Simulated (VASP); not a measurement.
Input for VASP

POSCAR:
```
LiH
1
    0.0000000000     2.0808000000     2.0808000000
    2.0808000000     0.0000000000     2.0808000000
    2.0808000000     2.0808000000     0.0000000000
Li H
1 1
Direct
  0.0000000000   0.0000000000   0.0000000000
  0.5000000000   0.5000000000   0.5000000000
```

INCAR:
```
SYSTEM = LiH
PREC = Accurate
ENCUT = 520
EDIFF = 1E-6
NELM = 60
ALGO = Normal
LREAL = .FALSE.
LASPH = .TRUE.
ISMEAR = 0
SIGMA = 0.05
GGA = PE
LWAVE = .FALSE.
LCHARG = .FALSE.
ISIF = 2
```

**KPOINTS**
```
Automatic mesh
0
Gamma
8 8 8
0 0 0
```

POTCAR, in this order: H Li_sv (PBE.64 set). Program: vasp_std.

Output of the run:

standard output:
```
 POSCAR found type information on POSCAR LiH
 POSCAR found :  2 types and       2 ions
 Reading from existing POTCAR
 Reading from existing POTCAR
 WARNING: type information on POSCAR and POTCAR are incompatible
 POTCAR overwrites the type information in POSCAR
 typ   1 type information:  Li H
 WARNING: type information on POSCAR and POTCAR are incompatible
 POTCAR overwrites the type information in POSCAR
 typ   2 type information:  H  Li
 LDA part: xc-table for (Slater+PW92), standard interpolation
 POSCAR, INCAR and KPOINTS ok, starting setup
 WAVECAR not read
 entering main loop
       N       E                     dE             d eps       ncg     rms          rms(c)
DAV:   1    -0.171354106339E+01   -0.17135E+01   -0.17753E+03   348   0.579E+02
DAV:   2    -0.587990573261E+01   -0.41664E+01   -0.41664E+01   498   0.446E+01
DAV:   3    -0.632239467888E+01   -0.44249E+00   -0.44249E+00   432   0.179E+01
DAV:   4    -0.634238519408E+01   -0.19991E-01   -0.19991E-01   480   0.231E+00
DAV:   5    -0.634241184750E+01   -0.26653E-04   -0.26653E-04   402   0.122E-01    0.282E+00
DAV:   6    -0.616052039778E+01    0.18189E+00   -0.16598E-01   378   0.179E+00    0.140E+00
DAV:   7    -0.610277507469E+01    0.57745E-01   -0.21016E-01   456   0.227E+00    0.225E-01
DAV:   8    -0.610486419637E+01   -0.20891E-02   -0.56120E-03   402   0.630E-01    0.457E-02
DAV:   9    -0.610480959399E+01    0.54602E-04   -0.25137E-04   498   0.904E-02    0.102E-02
DAV:  10    -0.610480647055E+01    0.31234E-05   -0.67733E-06   384   0.250E-02    0.359E-03
DAV:  11    -0.610480582637E+01    0.64418E-06   -0.62403E-07   240   0.531E-03
   1 F= -.61048058E+01 E0= -.61048058E+01  d E =-.816605E-13
```

OUTCAR:
```
------------------------ aborting loop because EDIFF is reached ----------------------------------------
  FORCE on cell =-STRESS in cart. coord.  units (eV):
  Direction    XX          YY          ZZ          XY          YZ          ZX
  --------------------------------------------------------------------------------------
  Total       -0.4041068     -0.4041068     -0.4041068      0.0000000      0.0000000      0.0000000
  in kB      -35.9323624    -35.9323624    -35.9323624      0.0000000      0.0000000      0.0000000
  external PRESSURE =     -35.9323624 kB  Pullay stress =       0.0000000 kB
  volume of cell :       18.02
      direct lattice vectors                 reciprocal lattice vectors
     0.000000000  2.080800000  2.080800000    -0.240292195  0.240292195  0.240292195
     2.080800000  0.000000000  2.080800000     0.240292195 -0.240292195  0.240292195
     2.080800000  2.080800000  0.000000000     0.240292195  0.240292195 -0.240292195
  FREE ENERGIE OF THE ION-ELECTRON SYSTEM (eV)
  ---------------------------------------------------
  free  energy   TOTEN  =        -6.1048058264 eV

  energy  without entropy=       -6.1048058264  energy(sigma->0) =       -6.10480583
```
(Selected blocks of OUTCAR.)

Task: Read the log: what went wrong, and how is it fixed?

Result: The cause: POTCAR lists the elements in another order than POSCAR. The run ends without an error. Energy, pressure and band gap match the sound run, but only because swapping the two elements in rock salt gives the same crystal, shifted. In structures whose sites aren't interchangeable, the same mistake computes a different material. To mend it, use POTCAR Li_sv H of the PBE.64 set.

The mended run (PBE GGA, plane waves, VASP's PBE PAW potentials (set 64)) converges, and its OSZICAR ends with
```
   1 F= -.61048058E+01 E0= -.61048058E+01  d E =-.816424E-13
```

The compound is LiH in the rock salt structure. The cell was not relaxed at this level.
